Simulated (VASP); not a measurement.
Method: PBEsol GGA, VASP's PBE PAW potentials (set 64) (plane waves; VASP).

VASP input:

KPOINTS:
```
Automatic mesh
0
Gamma
6 6 6
0 0 0
```

### POSCAR
```
CdCl2
6.4497120
  0.2959087287   0.1708430426   0.9398141886
 -0.2959087287   0.1708430426   0.9398141886
  0.0000000000  -0.3416859329   0.9398141888
Cd Cl
1 2
Cartesian
  0.0000000000   0.0000000000   0.0000000000
  0.0000000000   0.0000001135   2.1017904150
 -0.0000000000   0.0000000388   0.7176521510
```

### INCAR
```
! general
SYSTEM  = CdCl2
PREC    = Accurate
ENCUT   = 480
LREAL   = .False.
LASPH   = .True.

! electronic loop
EDIFF   = 1E-7
NELM    = 100
ALGO    = Normal
LMAXMIX = 4

! smearing
ISMEAR  = 0
SIGMA   = 0.05

! functional
GGA     = PS

! ions
ISIF    = 2

! output
LWAVE   = .False.
LCHARG  = .False.
```

POTCAR, in this order: Cd Cl (PBE.64 set). Program: vasp_std.

What VASP printed:

OSZICAR:
```
       N       E                     dE             d eps       ncg     rms          rms(c)
DAV:   1     0.179505481009E+03    0.17951E+03   -0.12665E+04  1112   0.130E+03
DAV:   2     0.129828733843E+01   -0.17821E+03   -0.17391E+03  1383   0.308E+02
DAV:   3    -0.886300717299E+01   -0.10161E+02   -0.10145E+02  1209   0.776E+01
DAV:   4    -0.897326570829E+01   -0.11026E+00   -0.11023E+00  1591   0.836E+00
DAV:   5    -0.897474494922E+01   -0.14792E-02   -0.14792E-02  1341   0.877E-01    0.895E+00
DAV:   6    -0.846093151120E+01    0.51381E+00   -0.11433E+00  1481   0.156E+01    0.720E+00
DAV:   7    -0.842581244566E+01    0.35119E-01   -0.34266E-01  1419   0.489E+00    0.323E+00
DAV:   8    -0.842329161315E+01    0.25208E-02   -0.71676E-02  1312   0.351E+00    0.614E-01
DAV:   9    -0.842227515376E+01    0.10165E-02   -0.70701E-03  1343   0.127E+00    0.205E-01
DAV:  10    -0.842239815002E+01   -0.12300E-03   -0.73607E-04  1281   0.202E-01    0.397E-02
DAV:  11    -0.842238913527E+01    0.90148E-05   -0.15022E-04  1352   0.172E-01    0.258E-02
DAV:  12    -0.842240498077E+01   -0.15846E-04   -0.22936E-05  1360   0.401E-02    0.719E-03
DAV:  13    -0.842240521790E+01   -0.23713E-06   -0.61855E-07  1447   0.829E-03    0.358E-03
DAV:  14    -0.842240586686E+01   -0.64896E-06   -0.89003E-07  1363   0.728E-03    0.104E-03
DAV:  15    -0.842240584454E+01    0.22320E-07   -0.26368E-08  1049   0.203E-03
   1 F= -.84224058E+01 E0= -.84224058E+01  d E =-.325466E-13
```

OUTCAR:
```
------------------------ aborting loop because EDIFF is reached ----------------------------------------
  FORCE on cell =-STRESS in cart. coord.  units (eV):
  Direction    XX          YY          ZZ          XY          YZ          ZX
  --------------------------------------------------------------------------------------
  Total        0.1154096      0.1154096      0.0689162     -0.0000000      0.0000000      0.0000000
  in kB        2.4175943      2.4175945      1.4436529     -0.0000000      0.0000001      0.0000000
  external PRESSURE =       2.0929472 kB  Pullay stress =       0.0000000 kB
  volume of cell :       76.48
      direct lattice vectors                 reciprocal lattice vectors
     1.908526079  1.101888422  6.061530850     0.261982273  0.151255529  0.054991601
    -1.908526079  1.101888422  6.061530850    -0.261982273  0.151255529  0.054991601
     0.000000000 -2.203775861  6.061530851     0.000000000 -0.302511058  0.054991625
  FREE ENERGIE OF THE ION-ELECTRON SYSTEM (eV)
  ---------------------------------------------------
  free  energy   TOTEN  =        -8.4224058445 eV

  energy  without entropy=       -8.4224058445  energy(sigma->0) =       -8.42240584
```
(Selected blocks of OUTCAR.)

The structure comes from a computed database's CdCl2 entry (R-3m); how it stands against other phases isn't given here. It was relaxed first.
